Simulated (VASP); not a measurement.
Level of theory: PBE GGA, VASP's PBE PAW potentials (set 64) (plane waves; VASP).

A VASP calculation is set up with these files.

**INCAR**
```
! general
SYSTEM  = Sn
PREC    = Accurate
ENCUT   = 500
LREAL   = .False.
LASPH   = .True.

! electronic loop
EDIFF   = 1E-6
NELM    = 100
ALGO    = Normal
LMAXMIX = 4

! smearing
ISMEAR  = 1
SIGMA   = 0.1

! functional
GGA     = PE

! ions
IBRION  = 2
NSW     = 40
ISIF    = 3
EDIFFG  = -0.02
PSTRESS = 200

! output
LWAVE   = .False.
LCHARG  = .False.
```

POSCAR:
```
Sn
1.0
 -2.8282779089   2.8282779089   1.5320242267
  2.8282779089  -2.8282779089   1.5320242267
  2.8282779089   2.8282779089  -1.5320242267
Sn
2
direct
  0.2500000000   0.7500000000   0.5000000000
  0.0000000000   0.0000000000   0.0000000000
```

KPOINTS:
```
Automatic mesh
0
Gamma
13 13 13
0 0 0
```

POTCAR, in this order: Sn_d (PBE.64 set). Program: vasp_std.

Output

OSZICAR:
```
       N       E                     dE             d eps       ncg     rms          rms(c)
DAV:   1     0.199434711252E+03    0.19943E+03   -0.14791E+04  7058   0.247E+03
DAV:   2     0.951355623586E+01   -0.18992E+03   -0.18773E+03  7082   0.445E+02
DAV:   3    -0.694358505399E+01   -0.16457E+02   -0.16253E+02  8066   0.136E+02
DAV:   4    -0.741915418770E+01   -0.47557E+00   -0.47439E+00  8242   0.251E+01
DAV:   5    -0.743661077012E+01   -0.17457E-01   -0.17456E-01  9612   0.434E+00    0.287E+00
DAV:   6    -0.741260288653E+01    0.24008E-01   -0.35656E-02  9272   0.316E+00    0.161E+00
DAV:   7    -0.740411228749E+01    0.84906E-02   -0.23534E-02  9180   0.252E+00    0.178E-01
DAV:   8    -0.740389244553E+01    0.21984E-03   -0.22558E-03  8566   0.721E-01    0.351E-02
DAV:   9    -0.740390102718E+01   -0.85817E-05   -0.64106E-05  8714   0.861E-02    0.144E-02
DAV:  10    -0.740389792865E+01    0.30985E-05   -0.74390E-06  8714   0.411E-02    0.198E-03
DAV:  11    -0.740389816160E+01   -0.23295E-06   -0.31881E-07  3920   0.876E-03
   1 F= -.12847749E+01 E0= -.12847874E+01  d E =-.128477E+01
       N       E                     dE             d eps       ncg     rms          rms(c)
DAV:   1    -0.234129247482E+02   -0.16009E+02   -0.28535E+02  7638   0.244E+02    0.245E+01
DAV:   2    -0.840231495148E+01    0.15011E+02   -0.32892E+01  8366   0.160E+02    0.924E+00
DAV:   3    -0.605699103279E+01    0.23453E+01   -0.51344E+00  9232   0.445E+01    0.210E+00
DAV:   4    -0.587314761725E+01    0.18384E+00   -0.38511E-01 10520   0.593E+00    0.441E-01
DAV:   5    -0.587044361362E+01    0.27040E-02   -0.19843E-02  8524   0.226E+00    0.256E-01
DAV:   6    -0.587074557138E+01   -0.30196E-03   -0.55797E-03  8236   0.936E-01    0.450E-02
DAV:   7    -0.587064619397E+01    0.99377E-04   -0.44861E-04  9246   0.401E-01    0.839E-03
DAV:   8    -0.587064565468E+01    0.53930E-06   -0.19343E-05  8520   0.436E-02    0.363E-03
DAV:   9    -0.587064652044E+01   -0.86576E-06   -0.23590E-06  4938   0.294E-02
   2 F= -.10149430E+01 E0= -.10145172E+01  d E =0.269832E+00
       N       E                     dE             d eps       ncg     rms          rms(c)
DAV:   1    -0.129477565576E+02   -0.70771E+01   -0.15334E+02  7638   0.280E+02    0.129E+01
DAV:   2    -0.835105366731E+01    0.45967E+01   -0.75689E+00  9062   0.504E+01    0.612E+00
DAV:   3    -0.709530037255E+01    0.12558E+01   -0.41821E+00  9236   0.350E+01    0.702E-01
DAV:   4    -0.704957489701E+01    0.45725E-01   -0.24640E-01  9160   0.735E+00    0.352E-01
DAV:   5    -0.704205043679E+01    0.75245E-02   -0.13009E-02 10864   0.179E+00    0.110E-01
DAV:   6    -0.704050598812E+01    0.15444E-02   -0.18385E-03  7530   0.486E-01    0.177E-02
DAV:   7    -0.704049874371E+01    0.72444E-05   -0.79104E-05  8904   0.115E-01    0.514E-03
DAV:   8    -0.704049916104E+01   -0.41733E-06   -0.13205E-05  9076   0.529E-02    0.328E-03
DAV:   9    -0.704049854763E+01    0.61341E-06   -0.55614E-07  3826   0.122E-02
   3 F= -.14258618E+01 E0= -.14257608E+01  d E =-.141087E+00
       N       E                     dE             d eps       ncg     rms          rms(c)
DAV:   1    -0.702603183875E+01    0.14467E-01   -0.64079E-02  7646   0.471E+00    0.295E-01
DAV:   2    -0.702364158916E+01    0.23902E-02   -0.39571E-03  9122   0.121E+00    0.133E-01
DAV:   3    -0.702308816941E+01    0.55342E-03   -0.16197E-03  9258   0.739E-01    0.162E-02
DAV:   4    -0.702307318580E+01    0.14984E-04   -0.62552E-05  8192   0.107E-01    0.491E-03
DAV:   5    -0.702307333813E+01   -0.15232E-06   -0.23284E-06  6690   0.167E-02
   4 F= -.14260999E+01 E0= -.14260005E+01  d E =-.141325E+00
       N       E                     dE             d eps       ncg     rms          rms(c)
DAV:   1    -0.702395093199E+01   -0.87775E-03   -0.32148E-02  8444   0.163E+00    0.170E-01
DAV:   2    -0.702317475444E+01    0.77618E-03   -0.15927E-03  8780   0.685E-01    0.105E-01
DAV:   3    -0.702275157557E+01    0.42318E-03   -0.95321E-04  9612   0.500E-01    0.136E-02
DAV:   4    -0.702276205388E+01   -0.10478E-04   -0.15274E-04  7426   0.157E-01    0.795E-03
DAV:   5    -0.702276196700E+01    0.86881E-07   -0.43850E-06  7086   0.407E-02
   5 F= -.14262195E+01 E0= -.14261691E+01  d E =-.119687E-03
```

File OUTCAR:
```
------------------------ aborting loop because EDIFF is reached ----------------------------------------
  FORCE on cell =-STRESS in cart. coord.  units (eV):
  Direction    XX          YY          ZZ          XY          YZ          ZX
  --------------------------------------------------------------------------------------
  Total        5.5765066      5.5765066      5.5817089      0.0000000      0.0000000      0.0000000
  in kB      199.2839939    199.2839939    199.4699054      0.0000000      0.0000000      0.0000000
  external PRESSURE =      -0.6540356 kB  Pullay stress =     200.0000000 kB
  volume of cell :       44.83
      direct lattice vectors                 reciprocal lattice vectors
    -2.747827627  2.747827627  1.484435817     0.000000000  0.181961923  0.336828305
     2.747827627 -2.747827627  1.484435817     0.181961923  0.000000000  0.336828305
     2.747827627  2.747827627 -1.484435817     0.181961923  0.181961923  0.000000000
 POSITION                                       TOTAL-FORCE (eV/Angst)
 -----------------------------------------------------------------------------------
      2.74783      0.00000      0.74222        -0.000000     -0.000000      0.000000
      5.49566      0.00000      0.00000         0.000000      0.000000     -0.000000
 -----------------------------------------------------------------------------------
    total drift:                                0.000000     -0.000000     -0.000000
  FREE ENERGIE OF THE ION-ELECTRON SYSTEM (eV)
  ---------------------------------------------------
  free  energy   TOTEN  =        -7.0227619670 eV

  energy  without entropy=       -7.0226107733  energy(sigma->0) =       -7.02271157
  enthalpy is  TOTEN    =        -1.4262195378 eV   P V=        5.5965424292

 reached required accuracy - stopping structural energy minimisation
```
(Selected blocks of OUTCAR.)

File CONTCAR:
```
Sn
   1.00000000000000
    -2.7478276273800333    2.7478276273800333    1.4844358168951093
     2.7478276273800333   -2.7478276273800333    1.4844358168951093
     2.7478276273800333    2.7478276273800333   -1.4844358168951093
  Sn
     2
Direct
     0.2500000000000000    0.7500000000000000    0.5000000000000000
     0.0000000000000000    1.0000000000000000    1.0000000000000000
```

OUTCAR:
```
 val. band max:       10.5641123501   @ k =   0.3846   0.0769   0.0769

 cond. band min:      10.5782277178   @ k =  -0.1538  -0.2308   0.1538


 Fermi energy:        10.5665411578

 k-point     1 :       0.0000    0.0000    0.0000
  band No.  band energies     occupation
      1     -11.4671      2.00000
      2     -11.3265      2.00000
      3     -11.2754      2.00000
      4     -11.2499      2.00000
      5     -10.9587      2.00000
      6     -10.9587      2.00000
      7     -10.9428      2.00000
      8     -10.9428      2.00000
      9     -10.8048      2.00000
     10     -10.6327      2.00000
     11      -2.1384      2.00000
     12       7.4645      2.00000
     13       7.9961      2.00000
     14       7.9961      2.00000
     15      13.2060      0.00000
     16      17.7021      0.00000
     17      17.7021      0.00000
     18      19.0013      0.00000

 k-point     2 :       0.0769    0.0000   -0.0000
  band No.  band energies     occupation
      1     -11.4608      2.00000
      2     -11.3053      2.00000
      3     -11.2671      2.00000
      4     -11.2235      2.00000
      5     -10.9777      2.00000
      6     -10.9755      2.00000
      7     -10.9431      2.00000
      8     -10.9423      2.00000
      9     -10.8084      2.00000
     10     -10.6397      2.00000
     11      -1.9992      2.00000
     12       6.9717      2.00000
     13       8.0090      2.00000
     14       8.7570      2.00000
     15      13.4346      0.00000
     16      17.1240      0.00000
     17      17.7232      0.00000
     18      17.7350      0.00000

 k-point     3 :       0.1538    0.0000   -0.0000
  band No.  band energies     occupation
      1     -11.4417      2.00000
      2     -11.2494      2.00000
      3     -11.2442      2.00000
      4     -11.1584      2.00000
      5     -11.0171      2.00000
      6     -10.9975      2.00000
      7     -10.9569      2.00000
      8     -10.9566      2.00000
      9     -10.8189      2.00000
...
```

Energy and stress use the plane-wave basis of the starting cell. Unless said otherwise, spin-orbit coupling is left out, though it shifts the bands of the heavy elements here.

The compound is Sn in the beta structure. This run relaxes it under an external pressure of 20 GPa, where real tin has already left this structure for another. It is a metal: the band edges in the output are only the mesh's levels next to the Fermi energy, not a gap. Symmetry was kept, so distortions that lower it aren't found.
